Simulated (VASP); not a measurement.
# LuP (Pm-3m) in VASP: a series of runs

Runs on LuP. Level: PBE. Tasks: single point.

Program: VASP 6.6.1. These are calculated values, not measurements. Logs are shortened: lines on timing, memory, paths and dates and some standing lists are left out, and cuts for length are marked.

**1. The cell of the first run**

Symmetry: Pm-3m, No. 221, cubic system. Conventional cell: a = 3.393 Å, b = 3.393 Å, c = 3.393 Å, α = 90.00°, β = 90.00°, γ = 90.00°. Lu (site symmetry m-3m) has 8 P at 2.94 Å and 6 Lu at 3.39 Å within 3.9 Å. Within 3.9 Å of P (site symmetry m-3m) lie 8 Lu at 2.94 Å and 6 P at 3.39 Å.

**2. Single point, PBE**

The input, INCAR:

```
SYSTEM = LuP
ALGO = Normal
EDIFF = 1E-6
ENCUT = 600
GGA = PE
GGA_COMPAT = .False.
ISIF = 2
ISMEAR = -1
LASPH = .True.
LCHARG = .False.
LREAL = .False.
LWAVE = .False.
NBANDS = 22
NELM = 120
PREC = Accurate
SIGMA = 0.02
```

The input, KPOINTS:

```
k-points
0
Gamma
  4 4 4
  0 0 0
```

The input, POSCAR:

```
LuP
1.0
    3.3927954296      0.0000000000      0.0000000000
    0.0000000000      3.3927954296      0.0000000000
    0.0000000000      0.0000000000      3.3927954296
Lu P
1 1
Direct
    0.0000000000      0.0000000000      0.0000000000
    0.5000000000      0.5000000000      0.5000000000
```

Potentials or basis: VASP PAW PBE potentials, release 64 (Lu, P).

Started as:

```console
cat potpaw_PBE.64/Lu/POTCAR potpaw_PBE.64/P/POTCAR > POTCAR
mpirun -np 1 vasp_std > vasp.out
```

OUTCAR:

```text
SYSTEM = LuP
   EDIFF = 1E-6
   ENCUT = 600
   GGA = PE
   ISIF = 2
   ISMEAR = -1
   LASPH = .True.
   LREAL = .False.
   NELM = 120
   PREC = Accurate

 ion  position               nearest neighbor table
   1  0.000  0.000  0.000-   2 2.94   2 2.94   2 2.94   2 2.94   2 2.94   2 2.94   2 2.94   2 2.94

   2  0.500  0.500  0.500-   1 2.94   1 2.94   1 2.94   1 2.94   1 2.94   1 2.94   1 2.94   1 2.94

  LATTYP: Found a simple cubic cell.
 ALAT       =     3.3927954296

  Lattice vectors:

 A1 = (   3.3927954296,   0.0000000000,   0.0000000000)
 A2 = (   0.0000000000,   3.3927954296,   0.0000000000)
 A3 = (   0.0000000000,   0.0000000000,   3.3927954296)

Analysis of symmetry for initial positions (statically):
=====================================================================
 Subroutine PRICEL returns:
 Original cell was already a primitive cell.

 Routine SETGRP: Setting up the symmetry group for a
 simple cubic supercell.

 Subroutine GETGRP returns: Found 48 space group operations
 (whereof 48 operations were pure point group operations)
 out of a pool of 48 trial point group operations.

The static configuration has the point symmetry O_h .

Analysis of symmetry for dynamics (positions and initial velocities):
=====================================================================
 Subroutine PRICEL returns:
 Original cell was already a primitive cell.

 Routine SETGRP: Setting up the symmetry group for a
 simple cubic supercell.

 Subroutine GETGRP returns: Found 48 space group operations
 (whereof 48 operations were pure point group operations)
 out of a pool of 48 trial point group operations.

The dynamic configuration has the point symmetry O_h .

 Subroutine INISYM returns: Found 48 space group operations
 (whereof 48 operations are pure point group operations),
 and found     1 'primitive' translations

----------------------------------------------------------------------------------------

                                     Primitive cell

  volume of cell :      39.0547

  direct lattice vectors                    reciprocal lattice vectors
     3.392795430  0.000000000  0.000000000     0.294742203  0.000000000  0.000000000
     0.000000000  3.392795430  0.000000000     0.000000000  0.294742203  0.000000000
     0.000000000  0.000000000  3.392795430     0.000000000  0.000000000  0.294742203

  length of vectors
     3.392795430  3.392795430  3.392795430     0.294742203  0.294742203  0.294742203

  position of ions in fractional coordinates (direct lattice)
     0.000000000  0.000000000  0.000000000
     0.500000000  0.500000000  0.500000000

  ion indices of the primitive-cell ions
   primitive index   ion index
                 1           1
                 2           2

----------------------------------------------------------------------------------------

 KPOINTS: k-points

Automatic generation of k-mesh.
 Grid dimensions read from file:
 generate k-points for:    4    4    4

 Generating k-lattice:

  Cartesian coordinates                     Fractional coordinates (reciprocal lattice)
     0.073685551  0.000000000  0.000000000     0.250000000  0.000000000  0.000000000
     0.000000000  0.073685551  0.000000000     0.000000000  0.250000000  0.000000000
     0.000000000  0.000000000  0.073685551     0.000000000  0.000000000  0.250000000

  Length of vectors
     0.073685551  0.073685551  0.073685551

  Shift w.r.t. Gamma in fractional coordinates (k-lattice)
     0.000000000  0.000000000  0.000000000

 Subroutine IBZKPT returns following result:
 ===========================================

 Found     10 irreducible k-points:

 Following reciprocal coordinates:
            Coordinates               Weight
  0.000000  0.000000  0.000000      1.000000
  0.250000  0.000000  0.000000      6.000000
  0.500000  0.000000  0.000000      3.000000
  0.250000  0.250000  0.000000     12.000000
  0.500000  0.250000  0.000000     12.000000
  0.500000  0.500000  0.000000      3.000000
  0.250000  0.250000  0.250000      8.000000
  0.500000  0.250000  0.250000     12.000000
  0.500000  0.500000  0.250000      6.000000
  0.500000  0.500000  0.500000      1.000000
   k-points           NKPTS =     10   k-points in BZ     NKDIM =     10   number of bands    NBANDS=     22
   number of dos      NEDOS =    301   number of ions     NIONS =      2
   total plane-waves  NPLWV =  21952
   dimension x,y,z NGX =    28 NGY =   28 NGZ =   28
   dimension x,y,z NGXF=    56 NGYF=   56 NGZF=   56
   ions per type =               1   1
   NGX,Y,Z   is equivalent  to a cutoff of  13.72, 13.72, 13.72 a.u.
   NGXF,Y,Z  is equivalent  to a cutoff of  27.44, 27.44, 27.44 a.u.
 SYSTEM =  LuP
   PREC   = accura    normal or accurate (medium, high low for compatibility)
   ISTART =      0    job   : 0-new  1-cont  2-samecut
   ICHARG =      2    charge: 1-file 2-atom 10-const
   ISPIN  =      1    spin polarized calculation?
   LNONCOLLINEAR =      F non collinear calculations
   LSORBIT =      F    spin-orbit coupling
   LASPH  =      T    aspherical Exc in radial PAW
   ENCUT  =  600.0 eV  44.10 Ry    6.64 a.u.   6.78  6.78  6.78*2*pi/ulx,y,z
   NELM   =    120;   NELMIN=  2; NELMDL= -5     # of ELM steps
   EDIFF  = 0.1E-05   stopping-criterion for ELM
   LREAL  =      F    real-space projection
[... 7 lines left out ...]
   TEBEG  =    0.0;   TEEND  =   0.0 temperature during run
   PSTRESS=    0.0 pullay stress
   NELECT =      30.0000    total number of electrons
   NUPDOWN=      -1.0000    fix difference up-down
   EMIN   =  10.00;   EMAX   =-10.00  energy-range for DOS
   EFERMI =   0.00;   METHOD = LEGACY
   ISMEAR =    -1;   SIGMA  =   0.02  broadening in eV -4-tet -1-fermi 0-gaus
   EFERMI_NEDOS =   21; number of points for ismear=-14 and -15
   IALGO  =     38    algorithm
   IMIX   =      4    mixing-type and parameters
     AMIX     =   0.40;   BMIX     =  1.00
     AMIX_MAG =   1.60;   BMIX_MAG =  1.00
  volume/ion in A,a.u.               =      19.53       131.78
  Fermi-wavevector in a.u.,A,eV,Ry     =   1.499308  2.833282 30.584876  2.247925
  Thomas-Fermi vector in A             =   2.610955
   LORBIT       =      0    0 simple, 1 ext, 2 COOP (PROOUT), +10 PAW based schemes
   GGA     = PE    functional components
   LHFCALC =     F    Hartree Fock is set to
   AEXX    =    0.0000 exact exchange contribution
   IVDW    =     0    specifies the selected vdW correction
   LEPSILON=     F    determine dielectric tensor
   LRPA    =     F    only Hartree local field effects (RPA)
 non-spin polarized calculation
  energy-cutoff  :      600.00
  volume of cell :       39.05
 maximum number of plane-waves:      1328
 NGX is ok and might be reduce to    28
   NGX = 13   NGY = 13   NGZ = 13

 number of electron      30.0000020 magnetization

 Free energy of the ion-electron system (eV)
  ---------------------------------------------------
  ext. energy  EPLUGINS =         0.00000000
  ---------------------------------------------------
  free energy    TOTEN  =       -11.76299084 eV

  energy without entropy =      -11.75492216  energy(sigma->0) =      -11.75895650

 E-fermi :   5.1438     XC(G=0): -11.4504

 val. band max:        5.1226180330   @ k =   0.5000   0.2500   0.0000
 cond. band min:       5.5469642412   @ k =   0.0000   0.0000   0.0000
 fundamental gap:      0.4243462083
 Fermi energy:         5.1438355628

 k-point     1 :       0.0000    0.0000    0.0000
  band No.  band energies     occupation
      1     -50.9542      2.00000
      2     -21.5054      2.00000
      3     -21.5054      2.00000
      4     -21.5054      2.00000
      5      -6.5850      2.00000
      6       0.2851      2.00000
[... 14 lines left out ...]
     21      10.0468      0.00000
     22      15.6121      0.00000

 k-point     2 :       0.2500    0.0000    0.0000
  band No.  band energies     occupation
      1     -50.9476      2.00000
      2     -21.6847      2.00000
      3     -21.4890      2.00000
      4     -21.4890      2.00000
      5      -5.8153      2.00000
      6       0.2303      2.00000
[... 14 lines left out ...]
     21      11.3040      0.00000
     22      12.8967      0.00000

 k-point     3 :       0.5000    0.0000    0.0000
  band No.  band energies     occupation
      1     -50.9411      2.00000
      2     -21.8571      2.00000
      3     -21.4724      2.00000
      4     -21.4724      2.00000
      5      -4.6393      2.00000
      6      -0.8371      2.00000
[... 14 lines left out ...]
     21      12.6290      0.00000
     22      12.6290      0.00000

 k-point     4 :       0.2500    0.2500    0.0000
  band No.  band energies     occupation
      1     -50.9412      2.00000
      2     -21.6693      2.00000
      3     -21.6533      2.00000
      4     -21.4731      2.00000
      5      -5.2460      2.00000
      6       0.2511      2.00000
[... 14 lines left out ...]
     21      13.0777      0.00000
     22      14.7289      0.00000

 k-point     5 :       0.5000    0.2500    0.0000
  band No.  band energies     occupation
      1     -50.9347      2.00000
      2     -21.8276      2.00000
      3     -21.6378      2.00000
      4     -21.4572      2.00000
      5      -4.4970      2.00000
      6       0.0516      2.00000
[... 14 lines left out ...]
     21      12.3070      0.00000
     22      13.5341      0.00000

 k-point     6 :       0.5000    0.5000    0.0000
  band No.  band energies     occupation
      1     -50.9283      2.00000
      2     -21.7978      2.00000
      3     -21.7978      2.00000
      4     -21.4420      2.00000
      5      -4.3414      2.00000
      6       0.2214      2.00000
[... 14 lines left out ...]
     21      12.4753      0.00000
     22      15.8750      0.00000

 k-point     7 :       0.2500    0.2500    0.2500
  band No.  band energies     occupation
      1     -50.9348      2.00000
      2     -21.6531      2.00000
      3     -21.6331      2.00000
      4     -21.6331      2.00000
      5      -4.7756      2.00000
      6       0.2749      2.00000
[... 14 lines left out ...]
     21      11.5864      0.00000
     22      16.2097      0.00000

 k-point     8 :       0.5000    0.2500    0.2500
  band No.  band energies     occupation
      1     -50.9284      2.00000
      2     -21.8009      2.00000
      3     -21.6234      2.00000
      4     -21.6128      2.00000
      5      -4.1675      2.00000
      6       0.2405      2.00000
[... 14 lines left out ...]
     21      13.3161      0.00000
     22      13.9573      0.00000

 k-point     9 :       0.5000    0.5000    0.2500
  band No.  band energies     occupation
      1     -50.9221      2.00000
      2     -21.7740      2.00000
      3     -21.7740      2.00000
      4     -21.5984      2.00000
      5      -3.7623      2.00000
      6       0.2504      2.00000
[... 14 lines left out ...]
     21      12.7288      0.00000
     22      14.8866      0.00000

 k-point    10 :       0.5000    0.5000    0.5000
  band No.  band energies     occupation
      1     -50.9158      2.00000
      2     -21.7501      2.00000
      3     -21.7501      2.00000
      4     -21.7501      2.00000
      5      -2.8620      2.00000
      6       0.2961      2.00000
[... 14 lines left out ...]
     21      13.6823      0.00000
     22      13.6823      0.00000

------------------------ aborting loop because EDIFF is reached ----------------------------------------

  FORCE on cell =-STRESS in cart. coord.  units (eV):
  Direction    XX          YY          ZZ          XY          YZ          ZX
  --------------------------------------------------------------------------------------
  -------------------------------------------------------------------------------------
  Total        0.0456765      0.0456765      0.0456765     -0.0000000      0.0000000      0.0000000
  in kB        1.8738290      1.8738290      1.8738290     -0.0000000      0.0000000      0.0000000
  external PRESSURE =       1.8738290 kB  Pullay stress =       0.0000000 kB

 VOLUME and BASIS-vectors are now :
 -----------------------------------------------------------------------------
  energy-cutoff  :      600.00
  volume of cell :       39.05
      direct lattice vectors                 reciprocal lattice vectors
     3.392795430  0.000000000  0.000000000     0.294742203  0.000000000  0.000000000
     0.000000000  3.392795430  0.000000000     0.000000000  0.294742203  0.000000000
     0.000000000  0.000000000  3.392795430     0.000000000  0.000000000  0.294742203

 POSITION                                       TOTAL-FORCE (eV/Angst)
 -----------------------------------------------------------------------------------
      0.00000      0.00000      0.00000         0.000000      0.000000      0.000000
      1.69640      1.69640      1.69640         0.000000      0.000000      0.000000
 -----------------------------------------------------------------------------------
    total drift:                               -0.000000     -0.000000     -0.000000

  FREE ENERGIE OF THE ION-ELECTRON SYSTEM (eV)
  ---------------------------------------------------
  free  energy   TOTEN  =       -11.7629908431 eV

  energy  without entropy=      -11.7549221625  energy(sigma->0) =      -11.75895650
```

Wall time 17 s (1 thread of Intel Xeon (Emerald Rapids), shared host); peak memory 0.17 GiB.

What came out:

- Free energy: -11.7630 eV
- Pressure: 0.2 GPa
- Band gap on the k mesh: zero (bands 15 and 16 overlap by 0.45 eV)

Levels at points of the mesh, in eV from the Fermi level:
| k point | band 11 | band 12 | band 13 | band 14 | band 15 | band 16 | band 17 | band 18 | band 19 | band 20 |
| --- | --- | --- | --- | --- | --- | --- | --- | --- | --- | --- |
| (0.00, 0.00, 0.00) | -4.84 | -4.80 | -0.60 | -0.60 | 0.40 | 0.40 | 0.40 | 3.72 | 4.90 | 4.90 |
| (0.50, 0.00, 0.00) | -4.82 | -4.79 | -4.79 | -0.73 | -0.73 | 0.72 | 5.61 | 5.73 | 6.17 | 6.56 |
| (0.50, 0.50, 0.00) | -4.79 | -4.79 | -3.19 | -3.19 | -1.02 | 1.61 | 2.58 | 2.58 | 3.73 | 7.17 |
| (0.50, 0.50, 0.50) | -4.80 | -4.67 | -4.32 | -4.32 | -4.32 | 3.97 | 3.97 | 3.97 | 7.36 | 7.36 |

Caveat: the k points lie up to 0.46 Å⁻¹ apart; the structure was generated, so it needn't be the stable form of LuP; semilocal functionals underestimate gaps, and a narrow one can read as zero; spin-orbit coupling is left out, which moves the levels of the heavy elements.

**3. Single point, PBE**

The input, INCAR:

```
  PREC = Accurate
  ENCUT = 600
  EDIFF = 1E-6
  ISMEAR = -1
  SIGMA = 0.02
  LREAL = False
  LASPH = True
  NELM = 120
  ALGO = Normal
  ISIF = 2
  LWAVE = False
  LCHARG = True
  GGA = PE
  LELF = True
  LVHAR = True
  NBANDS = 22
  GGA_COMPAT = False
```

The input, KPOINTS:

```
Automatic mesh
0
Gamma
  6 6 6
```

POSCAR is that of step 2.

Potentials or basis: VASP PAW PBE potentials, release 64 (Lu, P).

Started as:

```console
cat potpaw_PBE.64/Lu/POTCAR potpaw_PBE.64/P/POTCAR > POTCAR
mpirun -np 1 vasp_std > vasp.out
```

OUTCAR:

```text
PREC = Accurate
   ENCUT = 600
   EDIFF = 1E-6
   ISMEAR = -1
   LREAL = False
   LASPH = True
   NELM = 120
   ISIF = 2
   GGA = PE

 ion  position               nearest neighbor table
   1  0.000  0.000  0.000-   2 2.94   2 2.94   2 2.94   2 2.94   2 2.94   2 2.94   2 2.94   2 2.94

   2  0.500  0.500  0.500-   1 2.94   1 2.94   1 2.94   1 2.94   1 2.94   1 2.94   1 2.94   1 2.94

  LATTYP: Found a simple cubic cell.
 ALAT       =     3.3927954296

  Lattice vectors:

 A1 = (   3.3927954296,   0.0000000000,   0.0000000000)
 A2 = (   0.0000000000,   3.3927954296,   0.0000000000)
 A3 = (   0.0000000000,   0.0000000000,   3.3927954296)

Analysis of symmetry for initial positions (statically):
=====================================================================
 Subroutine PRICEL returns:
 Original cell was already a primitive cell.

 Routine SETGRP: Setting up the symmetry group for a
 simple cubic supercell.

 Subroutine GETGRP returns: Found 48 space group operations
 (whereof 48 operations were pure point group operations)
 out of a pool of 48 trial point group operations.

[... 152 lines left out ...]
  ---------------------------------------------------
  free energy    TOTEN  =       -11.82270310 eV

  energy without entropy =      -11.82177192  energy(sigma->0) =      -11.82223751

 E-fermi :   5.3480     XC(G=0): -11.4563

 val. band max:        5.2528489878   @ k =   0.5000   0.3333   0.0000
 cond. band min:       5.3975740203   @ k =   0.3333   0.3333   0.0000
 fundamental gap:      0.1447250325
 Fermi energy:         5.3479588519

 k-point     1 :       0.0000    0.0000    0.0000
  band No.  band energies     occupation
      1     -51.0114      2.00000
      2     -21.5581      2.00000
      3     -21.5581      2.00000
      4     -21.5581      2.00000
      5      -6.5803      2.00000
      6       0.2446      2.00000
[... 489 lines left out ...]
     21      13.6584      0.00000
     22      13.6585      0.00000

------------------------ aborting loop because EDIFF is reached ----------------------------------------

  FORCE on cell =-STRESS in cart. coord.  units (eV):
  Direction    XX          YY          ZZ          XY          YZ          ZX
  --------------------------------------------------------------------------------------
  -------------------------------------------------------------------------------------
  Total        0.2831725      0.2831725      0.2831725      0.0000000      0.0000000     -0.0000000
  in kB       11.6168565     11.6168565     11.6168565      0.0000000      0.0000000     -0.0000000
  external PRESSURE =      11.6168565 kB  Pullay stress =       0.0000000 kB

 VOLUME and BASIS-vectors are now :
 -----------------------------------------------------------------------------
  energy-cutoff  :      600.00
  volume of cell :       39.05
      direct lattice vectors                 reciprocal lattice vectors
     3.392795430  0.000000000  0.000000000     0.294742203  0.000000000  0.000000000
     0.000000000  3.392795430  0.000000000     0.000000000  0.294742203  0.000000000
     0.000000000  0.000000000  3.392795430     0.000000000  0.000000000  0.294742203

 POSITION                                       TOTAL-FORCE (eV/Angst)
 -----------------------------------------------------------------------------------
      0.00000      0.00000      0.00000         0.000000      0.000000      0.000000
      1.69640      1.69640      1.69640         0.000000      0.000000      0.000000
 -----------------------------------------------------------------------------------
    total drift:                               -0.000000     -0.000000     -0.000000

  FREE ENERGIE OF THE ION-ELECTRON SYSTEM (eV)
  ---------------------------------------------------
  free  energy   TOTEN  =       -11.8227031049 eV

  energy  without entropy=      -11.8217719241  energy(sigma->0) =      -11.82223751
```

stdout:

```text
POSCAR found type information on POSCAR LuP
 POSCAR found :  2 types and       2 ions
 scaLAPACK will be used
 LDA part: xc-table for (Slater+PW92), standard interpolation
 POSCAR, INCAR and KPOINTS ok, starting setup
 FFT: planning ... GRIDC
 FFT: planning ... GRID_SOFT
 FFT: planning ... GRID
 WAVECAR not read
 entering main loop
```

It took 23 s on 1 thread of Intel Xeon 8481C, shared host; peak memory 0.18 GiB.

What came out:

| Property | Result |
| --- | --- |
| Free energy | -11.8227 eV |
| Pressure | 1.2 GPa |
| Band gap on the k mesh | zero (bands 15 and 16 overlap by 0.63 eV) |

Caveat: the structure was generated, so it needn't be the stable form of LuP; spin-orbit coupling is left out, which moves the levels of the heavy elements.

(Part 1 of 2 ends here.)

The gap in the log of VASP goes by the Fermi energy; the results here count the filled bands.